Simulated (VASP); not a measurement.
Data:

```yaml
crystal:
  lattice:
    - [4.89988, 0.00000, 0.00000]
    - [0.00000, 4.89988, 0.00000]
    - [0.00000, 0.00000, 4.89988]
  atoms:
    - { symbol: Ag, position: [0.75000, 0.25000, 0.75000] }
    - { symbol: Ag, position: [0.25000, 0.75000, 0.75000] }
    - { symbol: Ag, position: [0.75000, 0.75000, 0.25000] }
    - { symbol: Ag, position: [0.25000, 0.25000, 0.25000] }
    - { symbol: O, position: [0.00000, 0.00000, 0.00000] }
    - { symbol: O, position: [0.50000, 0.50000, 0.50000] }
```

The numbers are results of PW91 GGA, VASP's PBE PAW potentials (set 64) (plane waves; VASP), not measurements. Settings: 520 eV cut-off, 7×7×7 Γ-centred mesh, first-order Methfessel-Paxton smearing of 0.10 eV, potentials Ag O.

Question: Give the stress tensor in GPa (positive for a compressed cell).

Answer: 
```
-3.64   0.00   0.00
 0.00  -3.64   0.00
 0.00   0.00  -3.64
```
The pressure is its mean diagonal, -3.64 GPa.

The compound is Ag2O in the cuprite structure. This cell is one point of a volume scan, at 1.06 of the reference volume.
